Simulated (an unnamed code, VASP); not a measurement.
**GeS2 (1T-GeS2 monolayer) in two plane-wave programs**

One calculation is typed for both programs; each brings its own data sets. How far apart do they land? Of the first pair: The structure shown is the start of the unnamed-code relaxation below; VASP solves that cell, so the two are compared at the walk's first step.

Main program and level: unnamed code; plane waves, with VASP 6.6.1 beside it; LDA.

## Step 1: Set-up

The cell holds 3 atoms: 2 S and 1 Ge. Its edges and angles: a = 3.450 Å, b = 3.450 Å, c = 34.589 Å, α = 90.0°, β = 90.0°, γ = 120.0°. Vacuum lies along c.

## Step 2: unnamed code: relaxation, LDA

The unnamed code runs on its default PAW (the set named soft_2) files.

The two programs are compared at the cell with which this relaxation starts, whose forces are those of its first step.

The input, input.yaml:

```yaml
crystal:
  lattice:
    - [3.45, 0.0, 0.0]
    - [-1.725, 2.9877876431, 0.0]
    - [0.0, 0.0, 34.5888543835]
  atoms:
    - { symbol: S, position: [0.6666666667, 0.3333333333, 0.4741411733] }
    - { symbol: Ge, position: [0.0, 0.0, 0.5] }
    - { symbol: S, position: [0.3333333333, 0.6666666667, 0.5258588267] }
  periodic: [true, true, false]
kpoints:
  mp_grid: { grid: [12, 12, 1] }
hamiltonian:
  xc: lda
scf:
  occupations: { method: fermi_dirac, width: 0.05 }
  convergence: { dr2_threshold: 1.0e-09 }
relax:
  f_tol: 0.004
  max_steps: 90
  cell: {}
output:
  write_potential: true
  write_density: true
  volumetric_format: npy
```

Run with:

```
$ dft run input.yaml --threads 4 --pin off --max-ram 6144MiB --backend cpu --events-out ev --progress --plain --runs-dir out
```

Numbers of over 12 decimals in the logs are rounded to 6 here.

What it wrote:

```text
Warning: relax.cell: scf.convergence.dr2_threshold = 1e-9 eV is looser than the 2.15862920333e-10 eV advised for a relaxation that steers and ends on the stress (1e-10 eV for each atom of the cell: 3, times the square of relax.cell.stress_2d_tol = 0.05 N/m over 11.8 Å (the atoms' height at the walk's start and 5 Å past either face), 4.241e-2 GPa, over a crystal's default 0.05). What an SCF threshold leaves in a stress goes as its square root, and in the free energy as the threshold itself, and one threshold admits the most on a small cell: [figures from the program's tests cut] Set scf.convergence.dr2_threshold to 2.15862920333e-10 eV or tighter. [rest of the remark cut]
Engine: dft, x86_64-unknown-linux-gnu
Pseudopotentials: kind: paw
Pseudopotential: S, paw, valence charge 6, recommended cutoff 420 eV (normal), S.paw
Pseudopotential: Ge, paw, valence charge 14, recommended cutoff 420 eV (normal), Ge.paw
Functional definition: SPW92
  exchange = slater_x
  correlation = pw_c
Crystal: 3 atoms, lattice volume = 356.537 Å³
Basis set: ecut = 420 eV, 6907 PW (Γ)
Bands: 17, of which v1, the nominal top of the filled ones, is band 13 counted from 1 (12 counted from 0)
Symmetry: 12 space group operations
Space group: P-3m1 (ITA 164), of the structure as read, at distance tolerance 7.1e-5 Å
k-points: 19 of 144
Non-local potential: S, projectors of the file, l = 0: 2, l = 1: 2, l = 2: 2
Non-local potential: Ge, projectors of the file, l = 0: 2, l = 1: 2, l = 2: 3, l = 3: 1
PAW form: soft (Blöchl's): semilocal exchange-correlation on the pseudo side does not see the compensation charge
PAW frozen core: S, regenerated for the run's functional, and the local potential with it (the file was generated under x = pbe(κ = 0.804, μ = 0.219515), c = pbe(β = 0.066725))
PAW frozen core: Ge, regenerated for the run's functional, and the local potential with it (the file was generated under x = pbe(κ = 0.804, μ = 0.219515), c = pbe(β = 0.066725))
PAW one-centre angular grid: S, 110 points (default); XC on 64 Gauss nodes
PAW one-centre angular grid: Ge, 590 points (default); XC on 64 Gauss nodes
Initial density: superposition of atomic densities (neutral atoms: chi_scale 0, normalization atom), corrected by the library's trained network
Initial wavefunctions: pseudopotential atomic-orbital guess
Functional: x = slater, c = lda
SCF iter   1: F=—  HF=-5952.655961 eV  |F-HF|=—  |Δ(HF+E_count)|=         —  Δρ=3.24e-3  dr2=3.41e-2  ethr=1.77e-3  ⟨swp⟩=13.5  Hψ=3102  notcnv=0
preconditioner: auto → Resta (q_TF=auto, 1.763 Å⁻¹)  ε∞=1.5  [insulator: Δε(μ)=0.967 eV  Ē_g=11.435 eV  σ=0.050 eV  W_gap=1.00  n_scr=18 (ndim 8)  ℏωp=7.9 eV  f_vac=0.828  D(μ)=0.00/eV (n_scr^D=0)  ε∞_Penn≈1.5  vacuum switching on, ρ_ref=9.5e-3 e/Å³]
SCF iter   2: F=—  HF=-5952.647068 eV  |F-HF|=—  |Δ(HF+E_count)|=   8.89e-3  Δρ=1.20e-3  dr2=3.10e-3  ethr=1.31e-4  ⟨swp⟩=3.9  Hψ=879  notcnv=0
SCF iter   3: F=—  HF=-5952.646852 eV  |F-HF|=—  |Δ(HF+E_count)|=   2.16e-4  Δρ=4.70e-4  dr2=5.15e-4  ethr=1.19e-5  ⟨swp⟩=2.7  Hψ=695  notcnv=0
SCF iter   4: F=—  HF=-5952.647016 eV  |F-HF|=—  |Δ(HF+E_count)|=   1.64e-4  Δρ=9.26e-5  dr2=2.45e-5  ethr=1.98e-6  ⟨swp⟩=3.9  Hψ=792  notcnv=0
SCF iter   5: F=—  HF=-5952.647031 eV  |F-HF|=—  |Δ(HF+E_count)|=   1.51e-5  Δρ=1.94e-5  dr2=1.05e-6  ethr=9.43e-8  ⟨swp⟩=3.3  Hψ=708  notcnv=0
SCF iter   6: F=—  HF=-5952.647011 eV  |F-HF|=—  |Δ(HF+E_count)|=   1.95e-5  Δρ=4.89e-6  dr2=1.10e-7  ethr=4.05e-9  ⟨swp⟩=3.5  Hψ=793  notcnv=0
SCF iter   7: F=—  HF=-5952.647011 eV  |F-HF|=—  |Δ(HF+E_count)|=   4.37e-8  Δρ=9.66e-7  dr2=3.04e-9  ethr=4.21e-10  ⟨swp⟩=2.9  Hψ=669  notcnv=0
SCF iter   8: F=-5952.647011 eV  HF=-5952.647011 eV  |F-HF|=1.56e-10  |Δ(HF+E_count)|=   1.13e-8  Δρ=1.87e-7  dr2=1.13e-10  ethr=3.85e-12  ⟨swp⟩=13.3  Hψ=2806  notcnv=0
SCF 1 converged in 8 iterations: F = -5952.647011 eV  dr2 = 1.13e-10
  greatest PAW one-centre occupation: 0.999 electrons in one spin orbital (limit 2), on the Ge atom at site 1 (counted from 0), in its partial waves of l = 2
relax step   1: F+E_penalty+E_count = -5952.64701140 eV  Δ(F+E_penalty+E_count) = +0.000e0 eV  max|allowed force component| = 5.638e0 eV/Å  Δτ_max = 0.0000 Å  P = +20.618 N/m  Ω = 356.537 Å³  fix = [c, alpha, beta]  reactions: c +0.000 N/m  (8 SCF iters, accepted)
[...]
relax step   6: F+E_penalty+E_count = -5955.43625851 eV  Δ(F+E_penalty+E_count) = -1.450e-3 eV  max|allowed force component| = 3.734e-3 eV/Å  Δτ_max = 0.0043 Å  P = -0.005 N/m  Ω = 339.883 Å³  energy of the carried Pulay correction = +6.998e-4 eV  fix = [c, alpha, beta]  reactions: c -0.000 N/m  (6 SCF iters, accepted)
[...]
relax step   7: F+E_penalty+E_count = -5955.43582053 eV  Δ(F+E_penalty+E_count) = +4.380e-4 eV  max|allowed force component| = 3.964e-3 eV/Å  Δτ_max = 0.0000 Å  P = -0.013 N/m  Ω = 339.883 Å³  fix = [c, alpha, beta]  reactions: c -0.000 N/m  stress off target by 1.26e-2 N/m on what of the cell is left free  SCF on the basis re-selected at this cell (its energy is not comparable with the rows above)  (5 SCF iters)
basis re-selected at this cell: Δ(F+E_penalty+E_count) = +4.380e-4 eV, ΔP = -0.008 N/m vs the last step (what re-selecting the basis moved, of the pressure what is left beyond the Pulay correction that the steps carried, after the strain that the cell walked since its last selection, with what the two solves' SCF thresholds leave and, on support functions, any second-order correction that the steps lacked; it is no m [...]
WARN: The output density's exchange-correlation potential varies sharply where the density is thin. Do not read a vacuum level from v_tot or v_xc, or from such a field of the output density. On a cell that repeats whose density bears no net charge and no dipole along the vacuum's axis use v_es (v_loc + v_h of the components); under efield.dipole_correction with no amplitude use v_es + v_field, which holds any externa [...]
SCF converged after 5 iterations
Free energy (F): -5955.435821 eV
Harris-Foulkes:  -5955.435821 eV  (|F-HF|=7.46e-11)
Internal energy: -5955.435658 eV  (E = F + TS)
E sigma→0 (E₀):  -5955.435739 eV
Entropy (-TS):   -0.000162 eV (-0.054 meV/atom)
Fermi energy:    -6.183363 eV
--- Per-component energies (eV) ---
  E_band       = -503.885191
  E_kinetic    = 327.400759
  E_local      = -48777.053261  (includes V_loc(G=0)·N_el)
  E_nonlocal   = 483.870455
  E_hartree    = 24017.722529
  E_xc         = -267.547621
  E_vxc        = -240.536393  (∫ρ·V_xc dr)
  E_paw        = -3081.926435  (= ΣΔE_a)
  E_vpaw       = -333.011370  (= ΣTr[D̂ρ^β])
  E_aug_tail   = 0.000324  (compensation charges beyond the density's cutoff)
  E_ewald      = 21339.882871
  E_core_change = 2.214721  (= ΣΔE_core)
  E_smearing   = -0.000162  (= −TS)
  E_closure    = 0.000000  (closes the sum)
  Σ components = -5955.435821   (vs F -5955.435821, Δ=0.00e0)
--- Forces (eV/Å), atoms counted from 1 ---
  atom   1  S      0.00000000    -0.00000000    -0.00396408
  atom   2  Ge     0.00000000    -0.00000000     0.00000000
  atom   3  S      0.00000000     0.00000000     0.00396408
  max |Σ_I F_I| component: 8.67e-19 eV/Å
--- 2D stress c σ (N/m, compression-positive) ---
       -0.012645       0.000000      -0.000000
       -0.000000      -0.012645       0.000000
       -0.000000       0.000000      -0.000000
  P = ½ c Tr σ = -0.0126 N/m
--- Band table (eV; the first three rows and the last of 19) ---
  k-point 0: bands = [... 9 lower, -7.0776, -7.0776, -6.6881, -6.6881, -4.0762, -2.4783, -1.6431, -1.6431]
  k-point 1: bands = [... 9 lower, -7.8529, -7.4602, -7.0684, -6.5300, -3.6878, -2.0870, -1.5884, -1.4313]
  k-point 2: bands = [... 9 lower, -8.0577, -8.0253, -7.7496, -6.5042, -3.7565, -1.7873, -0.9212, -0.6912]
  k-point 18: bands = [... 9 lower, -11.1734, -10.8319, -7.6187, -7.6187, -4.4491, -0.5168, -0.5168, 0.7660]
  the weakly bound empty levels are not read free of the cell's end (no_gap_told)
--- Relaxed structure (6 steps of the walk, 6 accepted, 1 SCFs on fresh bases) ---
  F+E_penalty+E_count = -5955.43582053 eV   max|allowed force component| = 3.964e-3 eV/Å   (the final SCF, on the basis selected at the relaxed cell)
  cell:  # Å, volume = 339.8833 Å³
    - [3.368461, 0, 0]
    - [-1.684230, 2.917173, 0]
    - [0, 0, 34.5888543835]
  atoms:
    - { symbol: S, position: [0.666667, 0.333333, 0.459990] }
    - { symbol: Ge, position: [0, 0, 0.5] }
    - { symbol: S, position: [0.333333, 0.666667, 0.540010] }
```

It took 12 s on 4 threads of Intel Xeon Platinum 8488C (Sapphire Rapids), shared host; peak memory 0.67 GiB.

## Step 3: VASP: single point, LDA, start cell, pair 1

The same cell, functional (in two slightly different forms), mesh and smearing now go to VASP, with its own data sets.

Lines of VASP's logs that name or quote its potential files are left out.

The input, INCAR:

```
SYSTEM = GeS2
PREC = Accurate
ENCUT = 410
EDIFF = 1E-06
NELM = 120
ISMEAR = -1
SIGMA = 0.05
LREAL = .FALSE.
ALGO = Normal
GGA = CA
NBANDS = 19
LORBIT = 11
LWAVE = .FALSE.
LCHARG = .FALSE.
ISIF = 2
LDIPOL = .TRUE.
IDIPOL = 3
DIPOL = 0.5 0.5 0.5
LVHAR = .TRUE.
LASPH = .TRUE.
GGA_COMPAT = .FALSE.
EFERMI = MIDGAP
NELMDL = -8
```

The input, POSCAR:

```
GeS2
1.0
    3.4500000000      0.0000000000      0.0000000000
   -1.7250000000      2.9877880000      0.0000000000
    0.0000000000      0.0000000000     34.5888540000
S Ge
2 1
Direct
    0.6666666109      0.3333332218      0.4741411785
    0.3333332218      0.6666664435      0.5258588215
    0.0000000000      0.0000000000      0.5000000000
```

The input, KPOINTS:

```
Automatic mesh
0
Gamma
12 12 1
0 0 0
```

PAW data sets: S and Ge_d (LDA family, release 64).

Run with:

```
$ mpirun -np 1 vasp_std
```

What it wrote:

```text
[banner, memory and clock lines left out]
running    1 mpi-ranks, on    1 nodes
 distrk:  each k-point on    1 cores,    1 groups
 distr:  one band on    1 cores,    1 groups

 POSCAR found type information on POSCAR S Ge
 POSCAR found :  2 types and       3 ions
 LDA part: xc-table for (Slater(with rela. corr.)+CA(PZ))
 , standard interpolation
 POSCAR, INCAR and KPOINTS ok, starting setup
 FFT: planning ... GRIDC
 FFT: planning ... GRID_SOFT
 FFT: planning ... GRID
 WAVECAR not read
 entering main loop
       N       E                     dE             d eps       ncg     rms          rms(c)
DAV:   1     0.195174094203E+03    0.19517E+03   -0.10193E+04   834   0.101E+03
DAV:   2     0.143288439137E+02   -0.18085E+03   -0.17588E+03   948   0.221E+02
DAV:   3    -0.121716362138E+02   -0.26500E+02   -0.26421E+02   983   0.106E+02
DAV:   4    -0.130533188296E+02   -0.88168E+00   -0.88008E+00  1107   0.257E+01
DAV:   5    -0.130694778285E+02   -0.16159E-01   -0.16153E-01  1115   0.290E+00
DAV:   6    -0.130699232233E+02   -0.44539E-03   -0.44538E-03  1138   0.433E-01
DAV:   7    -0.130699352828E+02   -0.12060E-04   -0.12059E-04  1157   0.657E-02
DAV:   8    -0.130699359429E+02   -0.66010E-06   -0.66008E-06  1091   0.138E-02    0.159E+01
DAV:   9    -0.125197867352E+02    0.55015E+00   -0.88236E-01  1024   0.987E+00    0.103E+01
DAV:  10    -0.124384804030E+02    0.81306E-01   -0.75929E-01   956   0.551E+00    0.109E+00
DAV:  11    -0.124104595605E+02    0.28021E-01   -0.17736E-01   910   0.405E+00    0.728E-01
DAV:  12    -0.124112023692E+02   -0.74281E-03   -0.73965E-03   900   0.566E-01    0.597E-01
DAV:  13    -0.124113199777E+02   -0.11761E-03   -0.18731E-03  1098   0.712E-01    0.673E-01
DAV:  14    -0.124126354024E+02   -0.13154E-02   -0.25418E-03  1098   0.735E-01    0.103E+00
[...]
DAV:  27    -0.124118514558E+02   -0.17444E-04   -0.76041E-05  1107   0.668E-02    0.608E-02
DAV:  28    -0.124118851771E+02   -0.33721E-04   -0.16087E-05  1062   0.275E-02    0.228E-02
DAV:  29    -0.124119210456E+02   -0.35868E-04   -0.48758E-06   937   0.171E-02    0.303E-03
DAV:  30    -0.124119380864E+02   -0.17041E-04   -0.58678E-07   787   0.380E-03    0.247E-03
DAV:  31    -0.124119455356E+02   -0.74492E-05   -0.18133E-07   807   0.240E-03    0.186E-03
DAV:  32    -0.124119482548E+02   -0.27192E-05   -0.51009E-08   772   0.132E-03    0.257E-04
DAV:  33    -0.124119493355E+02   -0.10807E-05   -0.12782E-08   760   0.100E-03    0.388E-04
DAV:  34    -0.124119495283E+02   -0.19281E-06   -0.31654E-09   664   0.526E-04
   1 F= -.12411950E+02 E0= -.12411949E+02  d E =-.100881E-05
```

[end of part 1 of 2]

[Lines on the potential files, build, host, timing and source positions are cut from VASP's logs without a mark.]

[Logs are printed without paths, hosts, clocks, repeated set-up lines and the standing remarks that a program may print on its own settings, such as how far it seeks lower states.]

[Hosts, paths, dates, database ids (printed as entryN), source tags and the programs' standing remarks are cut or masked in the printed files.]

[VASP runs that did not converge can be left out without a line of their own.]
